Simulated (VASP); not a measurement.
Data:

```yaml
crystal:
  lattice:
    - [7.18363, 0.00000, 0.00000]
    - [0.00000, 2.93271, 0.00000]
    - [0.00000, 0.00000, 25.36997]
  atoms:
    - { symbol: Ag, position: [0.67184, 0.25000, 0.32227] }
    - { symbol: Ag, position: [0.00060, 0.75000, 0.35150] }
    - { symbol: Ag, position: [0.32902, 0.25000, 0.38147] }
    - { symbol: Ag, position: [0.65928, 0.75000, 0.41817] }
    - { symbol: Ag, position: [0.99951, 0.25000, 0.45029] }
    - { symbol: Ag, position: [0.33188, 0.75000, 0.48325] }
    - { symbol: Ag, position: [0.66812, 0.25000, 0.51675] }
    - { symbol: Ag, position: [0.00049, 0.75000, 0.54971] }
    - { symbol: Ag, position: [0.34072, 0.25000, 0.58183] }
    - { symbol: Ag, position: [0.67098, 0.75000, 0.61853] }
    - { symbol: Ag, position: [0.99940, 0.25000, 0.64850] }
    - { symbol: Ag, position: [0.32816, 0.75000, 0.67773] }
```

Computed with PBE GGA, VASP's PBE PAW potentials (set 64) (plane waves; VASP). Numerical set-up: PREC = Normal, 400 eV cut-off, 4×9×1 Γ-centred mesh, first-order Methfessel-Paxton smearing of 0.10 eV, potentials Ag.

Estimate the energy per atom (σ→0), band gap (on the k-mesh) with the smallest direct gap where there is one.

```
Property                                                    Result
------------------------  ----------------------------------------
band gap (on the k-mesh)  none (metal, semimetal or under 0.01 eV)
energy per atom (σ→0)                               -2.539 eV/atom
```

Total energies compare only between runs with the same potentials, cut-off and functional.

The cell is a thin slab with vacuum, built from Ag (fcc): (211) face.
